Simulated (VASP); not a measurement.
# AlN in VASP: notebook

AlN is run at these levels: PBE; tasks: molecular dynamics, relaxation of cell and atoms, single point.

All numbers are computed with VASP 6.6.1; they aren't measurements. Logs are shortened: lines on timing, memory, paths and dates and some standing lists are left out, and cuts for length are marked.

## 1. The cell of the first run

The cell holds an amorphous packing of atoms, 14 atoms: a = 5.226 Å, b = 5.611 Å, c = 5.505 Å, α = 86.11°, β = 90.29°, γ = 88.41°.

## 2. Molecular dynamics, PBE

INCAR

```
  PREC = Accurate
  ENCUT = 520
  EDIFF = 1E-5
  ISMEAR = -1
  SIGMA = 0.131
  LREAL = False
  LASPH = True
  NELM = 80
  ALGO = Normal
  ISIF = 2
  LWAVE = False
  LCHARG = False
  GGA = PE
  NBANDS = 41
  ISYM = 0
  IBRION = 0
  NSW = 40
  POTIM = 2.0
  TEBEG = 1520.0
  TEEND = 1520.0
  NELMIN = 4
  RANDOM_SEED = 27171 0 0
  MDALGO = 3
  LANGEVIN_GAMMA = 30 30
```

KPOINTS

```
regular mesh
0
Gamma
  1 1 1
```

POSCAR

```
AlN
1.0
    5.2253880000      0.0754520000     -0.0146810000
    0.0754520000      5.6076760000      0.1886370000
   -0.0146810000      0.1886370000      5.5019230000
Al N
7 7
Direct
    0.5389223790      0.7718929946      0.2311439451
    0.9714578027      0.5961692147      0.6580839219
    0.8637017544      0.0604954111      0.8502376075
    0.1863575328      0.1368177076      0.3109717167
    0.0446121886      0.5874215758      0.1671298934
    0.3884515486      0.2802372073      0.7801205966
    0.7097315130      0.2105668259      0.3130697350
    0.1438075214      0.8641436563      0.7253042383
    0.3622071527      0.4941077750      0.3296876949
    0.8897305086      0.8300207204      0.3096218627
    0.2973165500      0.0365749013      0.5906441208
    0.4893907288      0.0620186159      0.0477174696
    0.0687651981      0.3750438340      0.8899003990
    0.7147061521      0.3381857239      0.6141179906
```

Potentials or basis: VASP PAW PBE potentials, release 64 (Al, N).

On the command line:

```bash
cat potpaw_PBE.64/Al/POTCAR potpaw_PBE.64/N/POTCAR > POTCAR
mpirun -np 1 vasp_gam > vasp.out
```

OUTCAR:

```text
PREC = Accurate
   ENCUT = 520
   EDIFF = 1E-5
   ISMEAR = -1
   LREAL = False
   LASPH = True
   NELM = 80
   ISIF = 2
   GGA = PE
   ISYM = 0
   IBRION = 0
   NSW = 40
   POTIM = 2.0
   TEBEG = 1520.0
   NELMIN = 4

 ion  position               nearest neighbor table
   1  0.539  0.772  0.231-  12 1.87   9 1.88  10 1.92   7 2.71   4 2.78   5 2.84   5 2.84   3 3.10
                             7 3.25   2 3.33
   2  0.971  0.596  0.658-  13 1.78   8 1.83  14 2.03  10 2.28   5 2.74   6 2.82   5 2.82   3 2.92
                             3 3.18   7 3.29   1 3.33
   3  0.864  0.060  0.850-   8 1.96  14 2.09  13 2.11  12 2.24   6 2.76   7 2.85   2 2.92   6 3.05
                             4 3.10   1 3.10   7 3.11   2 3.18   5 3.19
   4  0.186  0.137  0.311-  11 1.70  12 2.20   9 2.24  10 2.35   7 2.51   5 2.68   1 2.78   7 2.78
                             6 2.96   3 3.10   6 3.17   5 3.34
   5  0.045  0.587  0.167-  10 1.79   9 1.92  13 2.00   4 2.68   2 2.74   2 2.82   1 2.84   1 2.84
                             7 2.86   3 3.19   6 3.33   4 3.34
   6  0.388  0.280  0.780-  11 1.85  13 1.86  12 1.91  14 1.96   3 2.76   2 2.82   4 2.96   3 3.05
                             7 3.12   4 3.17   5 3.33
   7  0.710  0.211  0.313-  14 1.85  12 2.09  10 2.31   9 2.39   4 2.51   1 2.71   4 2.78   3 2.85
                             5 2.86   3 3.11   6 3.12   1 3.25   2 3.29
   8  0.144  0.864  0.725-  11 1.44   2 1.83   3 1.96
   9  0.362  0.494  0.330-   1 1.88   5 1.92   4 2.24   7 2.39
  10  0.890  0.830  0.310-   5 1.79   1 1.92   2 2.28   7 2.31   4 2.35
  11  0.297  0.037  0.591-   8 1.44   4 1.70   6 1.85
  12  0.489  0.062  0.048-   1 1.87   6 1.91   7 2.09   4 2.20   3 2.24
  13  0.069  0.375  0.890-   2 1.78   6 1.86   5 2.00   3 2.11
  14  0.715  0.338  0.614-   7 1.85   6 1.96   2 2.03   3 2.09

IMPORTANT INFORMATION: All symmetrisations will be switched off!
NOSYMM: (Re-)initialisation of all symmetry stuff for point group C_1.

----------------------------------------------------------------------------------------

                                     Primitive cell

  volume of cell :     161.0000

  direct lattice vectors                    reciprocal lattice vectors
     5.225388000  0.075452000 -0.014681000     0.191412514 -0.002595655  0.000599747
     0.075452000  5.607676000  0.188637000    -0.002595655  0.178568100 -0.006129249
    -0.014681000  0.188637000  5.501923000     0.000599747 -0.006129249  0.181966379

  length of vectors
     5.225953338  5.611355188  5.505175397     0.191431052  0.178692114  0.182070565

  position of ions in fractional coordinates (direct lattice)
     0.538922379  0.771892995  0.231143945
     0.971457803  0.596169215  0.658083922
     0.863701754  0.060495411  0.850237607
     0.186357533  0.136817708  0.310971717
     0.044612189  0.587421576  0.167129893
     0.388451549  0.280237207  0.780120597
     0.709731513  0.210566826  0.313069735
     0.143807521  0.864143656  0.725304238
     0.362207153  0.494107775  0.329687695
     0.889730509  0.830020720  0.309621863
     0.297316550  0.036574901  0.590644121
     0.489390729  0.062018616  0.047717470
     0.068765198  0.375043834  0.889900399
     0.714706152  0.338185724  0.614117991

  ion indices of the primitive-cell ions
   primitive index   ion index
                 1           1
                 2           2
                 3           3
                 4           4
                 5           5
                 6           6
                 7           7
                 8           8
                 9           9
                10          10
                11          11
                12          12
                13          13
                14          14

----------------------------------------------------------------------------------------

 KPOINTS: regular mesh

Automatic generation of k-mesh.
 Grid dimensions read from file:
 generate k-points for:    1    1    1

 Generating k-lattice:

  Cartesian coordinates                     Fractional coordinates (reciprocal lattice)
     0.191412514 -0.002595655  0.000599747     1.000000000  0.000000000  0.000000000
    -0.002595655  0.178568100 -0.006129249     0.000000000  1.000000000  0.000000000
     0.000599747 -0.006129249  0.181966379    -0.000000000  0.000000000  1.000000000

  Length of vectors
     0.191431052  0.178692114  0.182070565

  Shift w.r.t. Gamma in fractional coordinates (k-lattice)
     0.000000000  0.000000000  0.000000000

 Subroutine IBZKPT returns following result:
 ===========================================

 Found      1 irreducible k-points:

 Following reciprocal coordinates:
            Coordinates               Weight
  0.000000  0.000000  0.000000      1.000000
   k-points           NKPTS =      1   k-points in BZ     NKDIM =      1   number of bands    NBANDS=     41
   number of dos      NEDOS =    301   number of ions     NIONS =     14
   total plane-waves  NPLWV =  70560
   dimension x,y,z NGX =    40 NGY =   42 NGZ =   42
   dimension x,y,z NGXF=    80 NGYF=   84 NGZF=   84
   ions per type =               7   7
   NGX,Y,Z   is equivalent  to a cutoff of  12.72, 12.44, 12.68 a.u.
   NGXF,Y,Z  is equivalent  to a cutoff of  25.45, 24.89, 25.37 a.u.
 SYSTEM =  unknown system
   PREC   = accura    normal or accurate (medium, high low for compatibility)
   ISTART =      0    job   : 0-new  1-cont  2-samecut
   ICHARG =      2    charge: 1-file 2-atom 10-const
   ISPIN  =      1    spin polarized calculation?
   LNONCOLLINEAR =      F non collinear calculations
   LSORBIT =      F    spin-orbit coupling
   LASPH  =      T    aspherical Exc in radial PAW
   ENCUT  =  520.0 eV  38.22 Ry    6.18 a.u.   9.72 10.43 10.24*2*pi/ulx,y,z
   NELM   =     80;   NELMIN=  4; NELMDL= -5     # of ELM steps
   EDIFF  = 0.1E-04   stopping-criterion for ELM
   LREAL  =      F    real-space projection
   EDIFFG = 0.1E-03   stopping-criterion for IOM
   NSW    =     40    number of steps for IOM
   IBRION =      0    ionic relax: 0-MD 1-quasi-New 2-CG
   NFREE  =      0    steps in history (QN), initial steepest desc. (CG)
   ISIF   =      2    stress and relaxation
   ISYM   =      0    0-nonsym 1-usesym 2-fastsym
   POTIM  = 2.0000    time-step for ionic-motion
   TEBEG  = 1520.0;   TEEND  =1520.0 temperature during run
   PSTRESS=    0.0 pullay stress
   NELECT =      56.0000    total number of electrons
   NUPDOWN=      -1.0000    fix difference up-down
   EMIN   =  10.00;   EMAX   =-10.00  energy-range for DOS
   EFERMI =   0.00;   METHOD = LEGACY
   ISMEAR =    -1;   SIGMA  =   0.13  broadening in eV -4-tet -1-fermi 0-gaus
   EFERMI_NEDOS =   21; number of points for ismear=-14 and -15
   IALGO  =     38    algorithm
   IMIX   =      4    mixing-type and parameters
     AMIX     =   0.40;   BMIX     =  1.00
     AMIX_MAG =   1.60;   BMIX_MAG =  1.00
  volume/ion in A,a.u.               =      11.50        77.61
  Fermi-wavevector in a.u.,A,eV,Ry     =   1.151319  2.175677 18.034993  1.325535
  Thomas-Fermi vector in A             =   2.287977
   LORBIT       =      0    0 simple, 1 ext, 2 COOP (PROOUT), +10 PAW based schemes
   GGA     = PE    functional components
   LHFCALC =     F    Hartree Fock is set to
   AEXX    =    0.0000 exact exchange contribution
   IVDW    =     0    specifies the selected vdW correction
   LEPSILON=     F    determine dielectric tensor
   LRPA    =     F    only Hartree local field effects (RPA)
 molecular dynamics for ions
 non-spin polarized calculation
  energy-cutoff  :      520.00
  volume of cell :      161.00
 maximum number of plane-waves:      2170
 NGX is ok and might be reduce to    40
   NGX = 19   NGY = 21   NGZ = 21

--------------------------------------- Ionic step        1  -------------------------------------------

 number of electron      56.0000001 magnetization

 Free energy of the ion-electron system (eV)
  ---------------------------------------------------
  ext. energy  EPLUGINS =         0.00000000
  ---------------------------------------------------
  free energy    TOTEN  =       -90.72681266 eV

  energy without entropy =      -90.69517376  energy(sigma->0) =      -90.71099321

------------------------ aborting loop because EDIFF is reached ----------------------------------------

  FORCE on cell =-STRESS in cart. coord.  units (eV):
  Direction    XX          YY          ZZ          XY          YZ          ZX
  --------------------------------------------------------------------------------------
  -------------------------------------------------------------------------------------
  Total        5.4842338    -13.5755846      8.1914097     -7.6777607      1.0130458     12.2194878
  in kB       54.5758648   -135.0962227     81.5160845    -76.4045530     10.0812351    121.6011459
  external PRESSURE =       0.3319088 kB  Pullay stress =       0.0000000 kB
[... 151 lines left out ...]
  ENERGY OF THE ELECTRON-ION-THERMOSTAT SYSTEM (eV)
  ---------------------------------------------------
% ion-electron   TOTEN  =       -90.873753  see above
  kinetic energy EKIN   =         3.365944
  kin. lattice  EKIN_LAT=         0.000000  (temperature 1860.00 K)
  nose potential ES     =         0.000000
  nose kinetic   EPS    =         0.000000
  ---------------------------------------------------
  total energy   ETOTAL =       -87.507809 eV

[... ionic steps 4 to 37 ...]

--------------------------------------- Ionic step       38  -------------------------------------------

 number of electron      56.0000000 magnetization

------------------------ aborting loop because EDIFF is reached ----------------------------------------
[... 111 lines left out ...]
--------------------------------------- Ionic step       40  -------------------------------------------

 number of electron      55.9999994 magnetization

 Free energy of the ion-electron system (eV)
  ---------------------------------------------------
  ext. energy  EPLUGINS =         0.00000000
  ---------------------------------------------------
  free energy    TOTEN  =       -91.38978294 eV

  energy without entropy =      -91.37937009  energy(sigma->0) =      -91.38457652

 E-fermi :   7.3909     XC(G=0): -10.6751

 val. band max:        6.6101232315   @ k =   0.0000   0.0000   0.0000
 cond. band min:       8.1596717015   @ k =   0.0000   0.0000   0.0000
 fundamental gap:      1.5495484700
 Fermi energy:         7.3909238523

 k-point     1 :       0.0000    0.0000    0.0000
  band No.  band energies     occupation
      1     -12.5940      2.00000
      2      -9.2969      2.00000
      3      -8.0697      2.00000
      4      -7.5541      2.00000
      5      -7.0447      2.00000
      6      -6.9156      2.00000
[... 32 lines left out ...]
     39      12.9053      0.00000
     40      13.6713      0.00000
 [bands above 40 left out]

------------------------ aborting loop because EDIFF is reached ----------------------------------------

  FORCE on cell =-STRESS in cart. coord.  units (eV):
  Direction    XX          YY          ZZ          XY          YZ          ZX
  --------------------------------------------------------------------------------------
  -------------------------------------------------------------------------------------
  Total        3.9220164    -18.4284131     -8.5370622     -2.6874152      5.8605922     11.3132121
  in kB       39.0295972   -183.3887135    -84.9558148    -26.7435730     58.3211615    112.5824242
  external PRESSURE =     -76.4383104 kB  Pullay stress =       0.0000000 kB
[... 35 lines left out ...]
  ENERGY OF THE ELECTRON-ION-THERMOSTAT SYSTEM (eV)
  ---------------------------------------------------
% ion-electron   TOTEN  =       -91.389783  see above
  kinetic energy EKIN   =         2.018269
  kin. lattice  EKIN_LAT=         0.000000  (temperature 1115.28 K)
  nose potential ES     =         0.000000
  nose kinetic   EPS    =         0.000000
  ---------------------------------------------------
  total energy   ETOTAL =       -89.371514 eV
```

Run time: 2.9 min. Hardware: 1 thread of Intel Xeon 6975P-C (Granite Rapids), shared host; peak memory 0.25 GiB.

The path:
| step | potential energy change (eV) | largest force (eV/Å) | pressure (GPa) | volume (Å³) | temperature (K) |
| --- | --- | --- | --- | --- | --- |
| 1 | 0.0000 | 4.4897 | 0.03 | 161.00 | 1464 |
| 2 | -0.1386 | 4.7861 | 0.09 | 161.00 | 1695 |
| 3 | -0.1469 | 4.5347 | 0.66 | 161.00 | 1860 |
| 4 | 0.0032 | 4.3259 | 1.57 | 161.00 | 1666 |
| 5 | 0.1005 | 4.1182 | 2.14 | 161.00 | 1492 |
| 6 | 0.0744 | 4.7983 | 2.47 | 161.00 | 1325 |
| 7 | -0.0467 | 5.1674 | 2.49 | 161.00 | 1237 |
| 8 | -0.2027 | 5.0186 | 2.31 | 161.00 | 1252 |
| 9 | -0.3087 | 4.2593 | 2.11 | 161.00 | 1291 |
| 10 | -0.3044 | 4.3303 | 2.03 | 161.00 | 1183 |
| 11 | -0.2806 | 5.1591 | 1.90 | 161.00 | 1072 |
| 12 | -0.2114 | 5.7508 | 1.85 | 161.00 | 1082 |
| 13 | -0.2209 | 5.4360 | 1.67 | 161.00 | 932 |
| 14 | -0.3113 | 4.6542 | 1.37 | 161.00 | 897 |
| 15 | -0.4571 | 3.3691 | 0.69 | 161.00 | 1159 |
| 16 | -0.6282 | 3.3636 | -0.12 | 161.00 | 1443 |
| 17 | -0.6536 | 3.6989 | -0.85 | 161.00 | 1572 |
| 18 | -0.6924 | 3.6636 | -1.57 | 161.00 | 1614 |
| 19 | -0.6909 | 3.5932 | -2.37 | 161.00 | 1518 |
| 20 | -0.6698 | 3.4382 | -3.06 | 161.00 | 1364 |
| 21 | -0.6774 | 3.2998 | -3.67 | 161.00 | 1287 |
| 22 | -0.7246 | 3.3305 | -4.32 | 161.00 | 1324 |
| 23 | -0.7107 | 3.5606 | -4.63 | 161.00 | 1382 |
| 24 | -0.7639 | 4.1301 | -5.11 | 161.00 | 1589 |
| 25 | -0.9081 | 3.9263 | -5.77 | 161.00 | 1626 |
| 26 | -1.0314 | 3.6259 | -5.94 | 161.00 | 1579 |
| 27 | -1.0966 | 3.2628 | -5.91 | 161.00 | 1600 |
| 28 | -1.1091 | 2.8281 | -5.75 | 161.00 | 1567 |
| 29 | -0.9999 | 2.4875 | -5.69 | 161.00 | 1293 |
| 30 | -0.8804 | 2.8902 | -5.83 | 161.00 | 1106 |
| 31 | -0.7333 | 3.1831 | -6.20 | 161.00 | 1102 |
| 32 | -0.5889 | 3.6027 | -6.67 | 161.00 | 1032 |
| 33 | -0.5120 | 3.7684 | -7.25 | 161.00 | 1058 |
| 34 | -0.4888 | 3.7351 | -7.82 | 161.00 | 1102 |
| 35 | -0.5293 | 3.8426 | -8.38 | 161.00 | 1201 |
| 36 | -0.6266 | 3.5565 | -8.95 | 161.00 | 1365 |
| 37 | -0.7427 | 3.2036 | -9.21 | 161.00 | 1470 |
| 38 | -0.8090 | 2.7421 | -9.17 | 161.00 | 1544 |
| 39 | -0.7776 | 3.1846 | -8.49 | 161.00 | 1324 |
| 40 | -0.6630 | 4.0414 | -7.64 | 161.00 | 1115 |

Caveat: the k points lie up to 1.20 Å⁻¹ apart.

[end of part 1 of 3]
